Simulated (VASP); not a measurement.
Input:

```xyz
3
Lattice="3.5047 0.0000 0.0000 -1.7524 3.0352 0.0000 0.0000 0.0000 5.5277" Properties=species:S:1:pos:R:3 pbc="T T T"
Pt     0.0000     0.0000     0.0000
S      1.7524     1.0117     4.3097
S      0.0000     2.0235     1.2180
```

Calculation: PBE GGA, VASP's PBE PAW potentials (set 64) (plane waves; VASP 6.6.1). Run with 300 eV cut-off, 6×6×3 Γ-centred mesh, Fermi-Dirac smearing of 0.050 eV, potentials Pt S.

At this cut-off the stress carries a Pulay error, which pulls relaxed volumes low. Energy and stress use the plane-wave basis of the starting cell.

Q: The ions, cell shape and volume are relaxed. Predict the relaxed structure.

A: 
```xyz
3
Lattice="3.5715 0.0000 0.0000 -1.7858 3.0930 0.0000 0.0000 0.0000 5.7357" Properties=species:S:1:pos:R:3 pbc="T T T"
Pt     0.0000     0.0000     0.0000
S      1.7858     1.0310     4.5105
S      0.0000     2.0620     1.2253
```
Space group P-3m1 (164), at a tolerance of 0.03 Å.

Q: How do energy and volume change from the first to the last step?

A: The energy (σ→0) changes by -20.7 meV/atom and the volume by +7.8 %, in 19 ionic steps.

The starting cell is a scaled one, made from a computed database's PtS2 entry; how this phase stands against others isn't given here. PtS2 is layered, and PBE without a dispersion correction hardly binds the layers, so the relaxed c axis is too long and only loosely determined. Symmetry was kept, so distortions that lower it aren't found. The run is one of a series of settings (EDIFFG = -0.01, IBRION = 2, ISIF = 3, NSW = 50 against the base run), some of them coarse on purpose.
